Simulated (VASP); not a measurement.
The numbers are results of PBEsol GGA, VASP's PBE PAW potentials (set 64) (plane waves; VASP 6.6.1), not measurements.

Input for VASP

**POSCAR**
```
CrHgF6
1
    2.6229720000     1.5143730000     4.8643650000
   -2.6229720000     1.5143730000     4.8643650000
    0.0000000000    -3.0287470000     4.8643650000
F Cr Hg
6 1 1
Direct
  0.2385000000   0.6185000000   0.9285000000
  0.9285000000   0.2385000000   0.6185000000
  0.6185000000   0.9285000000   0.2385000000
  0.7615000000   0.3815000000   0.0715000000
  0.0715000000   0.7615000000   0.3815000000
  0.3815000000   0.0715000000   0.7615000000
  0.0000000000   0.0000000000   0.0000000000
  0.5000000000   0.5000000000   0.5000000000
```

### INCAR
```
ALGO = Normal
EDIFF = 1E-6
ENCUT = 400
GGA = PS
ISIF = 2
ISMEAR = 0
ISPIN = 2
LASPH = T
LCHARG = F
LMAXMIX = 6
LORBIT = 11
LREAL = F
LWAVE = F
MAGMOM = 0.0 0.0 0.0 0.0 0.0 0.0 3.0 0.0
NELM = 100
PREC = Accurate
SIGMA = 0.1
SYSTEM = CrHgF6
```

**KPOINTS**
```
Automatic mesh
0
Gamma
3 3 3
0 0 0
```

POTCAR, in this order: F Cr_pv Hg (PBE.64 set). Program: vasp_std.

At this cut-off the stress carries a Pulay error, which pulls relaxed volumes low. The moments were started parallel, and other spin orders were not tried in this run. Unless said otherwise, spin-orbit coupling is left out, though it shifts the bands of the heavy elements here.

Q: What does the run give for the energy per atom (σ→0), cell moment, pressure, largest force, band gap (on the k-mesh)?

A: 
```json
{
 "energy per atom (σ→0)": "-4.776 eV/atom",
 "cell_moment": "2.00 μB",
 "band gap (on the k-mesh)": "none (metal, semimetal or under 0.01 eV)",
 "pressure": "-186.3 kbar",
 "largest_force": "1.688 eV/Å"
}
```

OSZICAR:
```
...
DAV:  32    -0.382304101161E+02   -0.10724E-04   -0.10956E-04  1263   0.795E-02    0.712E-01
DAV:  33    -0.382305841650E+02   -0.17405E-03   -0.20150E-04  1245   0.108E-01    0.462E-01
DAV:  34    -0.382306519602E+02   -0.67795E-04   -0.20201E-04  1076   0.859E-02    0.295E-01
DAV:  35    -0.382306279535E+02    0.24007E-04   -0.83465E-05  1113   0.552E-02    0.111E-01
DAV:  36    -0.382306397505E+02   -0.11797E-04   -0.80451E-05  1029   0.318E-02    0.969E-02
DAV:  37    -0.382306301947E+02    0.95558E-05   -0.16785E-05   932   0.205E-02    0.513E-02
DAV:  38    -0.382306298959E+02    0.29877E-06   -0.56850E-06   648   0.132E-02
   1 F= -.38230630E+02 E0= -.38208103E+02  d E =-.450532E-01  mag=     2.0000
```

The structure comes from a CrHgF6 entry of the Crystallography Open Database, but its cell was scaled and not relaxed. The large negative pressure shows that it is stretched at this level, so the pressure and forces are not those of the measured crystal. The k-mesh is coarse (spacing up to 0.48 per Å, 2π included), so the numbers may not be converged in it.
